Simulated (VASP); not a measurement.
Computed with PBEsol GGA, VASP's PBE PAW potentials (set 64) (plane waves; VASP).

VASP ran on this input.

**INCAR**
```
SYSTEM=Be
PREC=Accurate; ENCUT=400; LREAL=.False.
LASPH=.True.; ICHARG=11
EDIFF=1E-7; NELM=100; ALGO=Normal
ISMEAR=0; SIGMA=0.05
GGA=PS
LWAVE=.False.; LCHARG=.False.; LORBIT=11
```

**KPOINTS**
```
k-points along high-symmetry lines
10
Line-mode
Reciprocal
  0.000000   0.000000   0.000000 ! GAMMA
  0.000000   0.500000   0.000000 ! M

  0.000000   0.500000   0.000000 ! M
 -0.333333   0.666667   0.000000 ! K

 -0.333333   0.666667   0.000000 ! K
  0.000000   0.000000   0.000000 ! GAMMA

  0.000000   0.000000   0.000000 ! GAMMA
  0.000000   0.000000   0.500000 ! A

  0.000000   0.000000   0.500000 ! A
  0.000000   0.500000   0.500000 ! L

  0.000000   0.500000   0.500000 ! L
 -0.333333   0.666667   0.500000 ! H

 -0.333333   0.666667   0.500000 ! H
  0.000000   0.000000   0.500000 ! A

  0.000000   0.500000   0.500000 ! L
  0.000000   0.500000   0.000000 ! M

 -0.333333   0.666667   0.500000 ! H
 -0.333333   0.666667   0.000000 ! K
```

POSCAR:
```
Be
3.5509620
  0.3182578078  -0.5512386458   0.0000000000
  0.3182578078   0.5512386458   0.0000000000
  0.0000000000   0.0000000000   1.0000000901
Be
2
Direct
  0.3333330000   0.6666670000   0.2500000000
  0.6666670000   0.3333330000   0.7500000000
```

POTCAR, in this order: Be (PBE.64 set). Program: vasp_std. Read from the step before: CHGCAR.

The resulting files:

OSZICAR:
```
       N       E                     dE             d eps       ncg     rms          rms(c)
DAV:   1    -0.353231043888E+01   -0.35323E+01   -0.15527E+03  1092   0.437E+02
DAV:   2    -0.714375959528E+01   -0.36114E+01   -0.33984E+01  1704   0.525E+01
DAV:   3    -0.716744596234E+01   -0.23686E-01   -0.23508E-01  1302   0.369E+00
DAV:   4    -0.716748646721E+01   -0.40505E-04   -0.40504E-04  1602   0.123E-01
DAV:   5    -0.716748664263E+01   -0.17542E-06   -0.17588E-06  1320   0.321E-03
DAV:   6    -0.716748664383E+01   -0.12000E-08   -0.13287E-08  1530   0.205E-04
   1 F= -.71674866E+01 E0= -.71660281E+01  d E =-.291701E-02
```

### OUTCAR
```
 val. band max:        6.0486851782   @ k =  -0.3333   0.6667   0.0000

 cond. band min:       6.2702419265   @ k =   0.0000   0.3889   0.0000



 k-point     1 :       0.0000    0.0000    0.0000
  band No.  band energies     occupation
      1      -4.3104      2.00000
      2       2.6081      2.00000
      3       8.2556      0.00000
      4      23.0986      0.00000
      5      23.0986      0.00000
      6      25.9691      0.00000

 k-point     2 :       0.0000    0.0556    0.0000
  band No.  band energies     occupation
      1      -4.2218      2.00000
      2       2.7248      2.00000
      3       8.2804      0.00000
      4      22.3555      0.00000
      5      22.5347      0.00000
      6      25.9833      0.00000

 k-point     3 :       0.0000    0.1111    0.0000
  band No.  band energies     occupation
      1      -3.9559      2.00000
      2       3.0747      2.00000
      3       8.3488      0.00000
      4      20.5505      0.00000
      5      21.4090      0.00000
      6      25.9415      0.00000

 k-point     4 :       0.0000    0.1667    0.0000
  band No.  band energies     occupation
      1      -3.5124      2.00000
      2       3.6563      2.00000
      3       8.4356      0.00000
      4      18.3386      0.00000
      5      20.2181      0.00000
      6      25.6586      0.00000

 k-point     5 :       0.0000    0.2222    0.0000
  band No.  band energies     occupation
      1      -2.8914      2.00000
      2       4.4678      2.00000
      3       8.4675      0.00000
      4      16.1718      0.00000
      5      19.1250      0.00000
      6      24.2068      0.00000

 k-point     6 :       0.0000    0.2778    0.0000
  band No.  band energies     occupation
      1      -2.0941      2.00000
      2       5.5042      2.00000
      3       8.2624      0.00000
      4      14.4188      0.00000
      5      18.1922      0.00000
      6      21.8195      0.00000

...
```

The density is held fixed in this step, so its total energy and stress have no physical meaning.

The crystal is Be in the hcp structure. It was relaxed first. It is a metal: the second band crosses the Fermi level between Γ and M. The "val. band max" and "cond. band min" lines give only the highest filled and lowest empty levels among the sampled k-points, not the edges of a band gap. The filling itself comes from the k-points on these lines alone, so these levels don't locate the crystal's Fermi level, which has to be taken from a run on a uniform mesh.
